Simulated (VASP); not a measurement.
An input for Quantum ESPRESSO's pw.x (written as the equivalent of a VASP run, and not itself run):

```
&CONTROL
  calculation = 'scf'
  pseudo_dir = './pseudo'
  outdir = './out'
  tprnfor = .true.
  tstress = .true.
/
&SYSTEM
  ibrav = 0
  nat = 2
  ntyp = 2
  ecutwfc = 80
  occupations = 'smearing'
  smearing = 'methfessel-paxton'
  degauss = 0.00735
  input_dft = 'pbe'
/
&ELECTRONS
  conv_thr = 7.3e-09
  electron_maxstep = 100
/
ATOMIC_SPECIES
  Ga 69.723 Ga.upf
  Sb 121.760 Sb.upf
CELL_PARAMETERS angstrom
     0.0000000    3.1061202    3.1061202
     3.1061202    0.0000000    3.1061202
     3.1061202    3.1061202    0.0000000
ATOMIC_POSITIONS crystal
  Ga  -0.0160973 -0.0160973  0.0160973
  Sb   0.2500000  0.2500000  0.2500000
K_POINTS automatic
  10 10 10 0 0 0
```

Question: Translate this input to VASP (INCAR, KPOINTS, POSCAR, choice of POTCAR).

Answer: One answer among several that fit: 
File POSCAR:
```
GaSb
6.212240
  0.0000000000   0.5000000397   0.5000000397
  0.5000000397   0.0000000000   0.5000000397
  0.5000000397   0.5000000397   0.0000000000
Ga Sb
1 1
direct
 -0.0160972519  -0.0160972519   0.0160972519
  0.2500000000   0.2500000000   0.2500000000
```

**KPOINTS**
```
Automatic mesh
0
Gamma
10 10 10
0 0 0
```

**INCAR**
```
SIGMA = 0.1   ! width (eV)
LASPH = .TRUE.
NELM = 100   ! most electronic steps
ISMEAR = 1
SYSTEM = GaSb
ALGO = Normal   ! blocked Davidson
ISIF = 2   ! forces and stress, cell fixed
LREAL = .FALSE.   ! projection in real space or not
LMAXMIX = 4
EDIFF = 1E-7
PREC = Accurate
GGA = PE   ! PBE
LWAVE = .FALSE.
ENCUT = 480
LCHARG = .FALSE.
```

POTCAR, in this order: Ga_d Sb (PBE.64 set). Program: vasp_std.

The two are equivalent in intent, not identical: the potentials are each code's own (VASP's PAW set, PseudoDojo norm-conserving files in pw.x), so ENCUT and ecutwfc are chosen apart and not converted; conv_thr bounds pw.x's estimated SCF error, while EDIFF bounds the energy change between steps.

The compound is GaSb in the zinc blende structure. This cell was strained or had an atom moved on purpose.
